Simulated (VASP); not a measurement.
# GaAg3 (Fm-3m) in VASP: further runs, part 2 of 2

VASP 6.6.1.

**3. Relaxation of cell and atoms, PBEsol**

This run uses another cell than the first one, of 17.01 Å³/atom.

Input file INCAR:

```
ALGO     = Normal         # electronic algorithm
EDIFF    = 1E-7           # SCF threshold, eV
EDIFFG   = -0.03          # ionic threshold
ENCUT    = 500            # plane-wave cutoff, eV
GGA      = PS             # functional
GGA_COMPAT= F            
IBRION   = 2              # ionic algorithm
ISIF     = 3              # what is computed and relaxed
ISMEAR   = -1             # smearing method
LASPH    = T              # aspherical terms in the spheres
LCHARG   = F              # write CHGCAR
LREAL    = F              # projectors in reciprocal space
LWAVE    = F              # write WAVECAR
NELM     = 120            # most SCF steps
NELMIN   = 4            
NSW      = 80             # ionic steps
PREC     = Accurate       # precision mode
SIGMA    = 0.1            # smearing width, eV
```

Input file KPOINTS:

```
k-points
0
Gamma
  7 7 7
```

Input file POSCAR:

```
GaAg3
1.0
    0.0000000000      3.2400000000      3.2400000000
    3.2400000000      0.0000000000      3.2400000000
    3.2400000000      3.2400000000      0.0000000000
Ga Ag
1 3
Direct
    0.0000000000      0.0000000000      0.0000000000
    0.5000000000      0.5000000000      0.5000000000
    0.2500000000      0.2500000000      0.2500000000
    0.7500000000      0.7500000000      0.7500000000
```

Potentials or basis: VASP PAW PBE potentials, release 64 (Ga_d, Ag).

Command:

```bash
$ cat potpaw_PBE.64/Ga_d/POTCAR potpaw_PBE.64/Ag/POTCAR > POTCAR
$ mpirun -np 1 vasp_std > vasp.out
```

OUTCAR:

```text
EDIFF = 1E-7
   EDIFFG = -0.03
   ENCUT = 500
   GGA = PS
   IBRION = 2
   ISIF = 3
   ISMEAR = -1
   LASPH = T
   LREAL = F
   NELM = 120
   NELMIN = 4
   NSW = 80
   PREC = Accurate

 ion  position               nearest neighbor table
   1  0.000  0.000  0.000-   4 2.81   4 2.81   4 2.81   3 2.81   4 2.81   3 2.81   3 2.81   3 2.81
                             2 3.24   2 3.24   2 3.24   2 3.24   2 3.24   2 3.24
   2  0.500  0.500  0.500-   3 2.81   3 2.81   3 2.81   3 2.81   4 2.81   4 2.81   4 2.81   4 2.81
                             1 3.24   1 3.24   1 3.24   1 3.24   1 3.24   1 3.24
   3  0.250  0.250  0.250-   1 2.81   1 2.81   1 2.81   1 2.81   2 2.81   2 2.81   2 2.81   2 2.81
                             4 3.24   4 3.24   4 3.24   4 3.24   4 3.24   4 3.24
   4  0.750  0.750  0.750-   2 2.81   2 2.81   2 2.81   1 2.81   2 2.81   1 2.81   1 2.81   1 2.81
                             3 3.24   3 3.24   3 3.24   3 3.24   3 3.24   3 3.24

  LATTYP: Found a face centered cubic cell.
 ALAT       =     6.4800000000

  Lattice vectors:

 A1 = (   0.0000000000,   3.2400000000,   3.2400000000)
 A2 = (   3.2400000000,   0.0000000000,   3.2400000000)
 A3 = (   3.2400000000,   3.2400000000,   0.0000000000)

Analysis of symmetry for initial positions (statically):
=====================================================================
 Subroutine PRICEL returns:
 Original cell was already a primitive cell.

 Routine SETGRP: Setting up the symmetry group for a
 face centered cubic supercell.

 Subroutine GETGRP returns: Found 48 space group operations
 (whereof 48 operations were pure point group operations)
 out of a pool of 48 trial point group operations.

The static configuration has the point symmetry O_h .

Analysis of symmetry for dynamics (positions and initial velocities):
=====================================================================
 Subroutine PRICEL returns:
 Original cell was already a primitive cell.

 Routine SETGRP: Setting up the symmetry group for a
 face centered cubic supercell.

 Subroutine GETGRP returns: Found 48 space group operations
[... 112 lines left out ...]
   PSTRESS=    0.0 pullay stress
   NELECT =      46.0000    total number of electrons
   NUPDOWN=      -1.0000    fix difference up-down
   EMIN   =  10.00;   EMAX   =-10.00  energy-range for DOS
   EFERMI =   0.00;   METHOD = LEGACY
   ISMEAR =    -1;   SIGMA  =   0.10  broadening in eV -4-tet -1-fermi 0-gaus
   EFERMI_NEDOS =   21; number of points for ismear=-14 and -15
   IALGO  =     38    algorithm
   IMIX   =      4    mixing-type and parameters
     AMIX     =   0.40;   BMIX     =  1.00
     AMIX_MAG =   1.60;   BMIX_MAG =  1.00
  volume/ion in A,a.u.               =      17.01       114.76
  Fermi-wavevector in a.u.,A,eV,Ry     =   1.436942  2.715426 28.093323  2.064801
  Thomas-Fermi vector in A             =   2.556074
   LORBIT       =      0    0 simple, 1 ext, 2 COOP (PROOUT), +10 PAW based schemes
   GGA     = PS    functional components
   LHFCALC =     F    Hartree Fock is set to
   AEXX    =    0.0000 exact exchange contribution
   IVDW    =     0    specifies the selected vdW correction
   LEPSILON=     F    determine dielectric tensor
   LRPA    =     F    only Hartree local field effects (RPA)
 conjugate gradient relaxation of ions
 non-spin polarized calculation
  energy-cutoff  :      500.00
  volume of cell :       68.02
 maximum number of plane-waves:      1759
 NGX is ok and might be reduce to    36
   NGX = 17   NGY = 17   NGZ = 17

--------------------------------------- Ionic step        1  -------------------------------------------

 number of electron      45.9999986 magnetization

 Free energy of the ion-electron system (eV)
  ---------------------------------------------------
  ext. energy  EPLUGINS =         0.00000000
  ---------------------------------------------------
  free energy    TOTEN  =       -13.30706657 eV

  energy without entropy =      -13.26901823  energy(sigma->0) =      -13.28804240

------------------------ aborting loop because EDIFF is reached ----------------------------------------

  FORCE on cell =-STRESS in cart. coord.  units (eV):
  Direction    XX          YY          ZZ          XY          YZ          ZX
  --------------------------------------------------------------------------------------
  -------------------------------------------------------------------------------------
  Total       -1.4969396     -1.4969396     -1.4969396      0.0000000      0.0000000      0.0000000
  in kB      -35.2573625    -35.2573625    -35.2573625      0.0000000      0.0000000      0.0000000
  external PRESSURE =     -35.2573625 kB  Pullay stress =       0.0000000 kB
[... 63 lines left out ...]
--------------------------------------- Ionic step        3  -------------------------------------------

 number of electron      46.0000004 magnetization

 Free energy of the ion-electron system (eV)
  ---------------------------------------------------
  ext. energy  EPLUGINS =         0.00000000
  ---------------------------------------------------
  free energy    TOTEN  =       -13.33480453 eV

  energy without entropy =      -13.30081654  energy(sigma->0) =      -13.31781053

 E-fermi :   8.4958     XC(G=0): -12.4662

 val. band max:        8.3382797184   @ k =  -0.4286   0.2857   0.0000
 cond. band min:       8.5347651132   @ k =  -0.1429   0.1429   0.0000
 fundamental gap:      0.1964853948
 Fermi energy:         8.4957762031

 k-point     1 :       0.0000    0.0000    0.0000
  band No.  band energies     occupation
      1      -6.5111      2.00000
      2      -6.5111      2.00000
      3      -6.5111      2.00000
      4      -6.4892      2.00000
      5      -6.4892      2.00000
      6      -1.2113      2.00000
[... 620 lines left out ...]
  FREE ENERGIE OF THE ION-ELECTRON SYSTEM (eV)
  ---------------------------------------------------
  free  energy   TOTEN  =       -13.3348045280 eV

  energy  without entropy=      -13.3008165373  energy(sigma->0) =      -13.31781053

 reached required accuracy - stopping structural energy minimisation
```

OSZICAR:

```text
N       E                     dE             d eps       ncg     rms          rms(c)
DAV:   1     0.367162010136E+03    0.36716E+03   -0.23245E+04  1185   0.236E+03
DAV:   2     0.139267715217E+02   -0.35324E+03   -0.34058E+03  1127   0.508E+02
DAV:   3    -0.140047420279E+02   -0.27932E+02   -0.26638E+02  1172   0.120E+02
DAV:   4    -0.147067912990E+02   -0.70205E+00   -0.69942E+00  1211   0.194E+01
[... 27 lines left out ...]
DAV:   5    -0.133348192232E+02    0.17019E-03   -0.34767E-04  1329   0.250E-01    0.291E-02
DAV:   6    -0.133348050813E+02    0.14142E-04   -0.74457E-05  1438   0.927E-02    0.944E-03
DAV:   7    -0.133348048706E+02    0.21064E-06   -0.19819E-05  1165   0.532E-02    0.850E-03
DAV:   8    -0.133348045123E+02    0.35836E-06   -0.31076E-06  1159   0.222E-02    0.607E-04
DAV:   9    -0.133348045280E+02   -0.15752E-07   -0.16718E-07   810   0.347E-03
   3 F= -.13334805E+02 E0= -.13317811E+02  d E =-.277380E-01
```

Wall time 85 s (1 thread of Intel Xeon Platinum 8259CL at 2.50GHz (Skylake/Cascade Lake), shared host); peak memory 0.22 GiB.

What came out:

* Free energy: -13.3348 eV
* Relaxed volume: 16.40 Å³/atom
* Relaxed cell: a = 4.527 Å, b = 4.527 Å, c = 4.527 Å, α = 60.00°, β = 60.00°, γ = 60.00°
* Space group after relaxing (to 0.1 Å): Fm-3m (No. 225)
* Energy gained by relaxing: 6.9 meV/atom
* Ionic steps: 3
* Pressure after relaxing: 0.0 GPa
* Band gap on the k mesh: zero (bands 23 and 24 overlap by 5.16 eV)

The path:
| step | energy change (eV) | largest force (eV/Å) | pressure (GPa) | volume (Å³) |
| --- | --- | --- | --- | --- |
| 1 | 0.0000 | 0.0000 | -3.53 | 68.02 |
| 2 | -0.0200 | 0.0000 | 2.11 | 64.41 |
| 3 | -0.0277 | 0.0000 | -0.01 | 65.61 |

Final structure:
```
Ga Ag
1.0
     0.00000    3.20116    3.20116
     3.20116    0.00000    3.20116
     3.20116    3.20116    0.00000
Ga Ag
1 3
Direct
  0.00000 0.00000 0.00000
  0.50000 0.50000 0.50000
  0.25000 0.25000 0.25000
  0.75000 0.75000 0.75000
```

Levels at points of the mesh, in eV from the Fermi level:
```csv
k point,band 18,band 19,band 20,band 21,band 22,band 23,band 24,band 25,band 26,band 27
"(0.00, 0.00, 0.00)",-3.87,-3.87,-3.84,-3.84,1.11,3.32,3.32,3.32,4.64,4.64
```

Caveat: the PAW data sets were made with another functional, which shifts forces and pressure a little.

The gap in the log of VASP goes by the Fermi energy; the results here count the filled bands.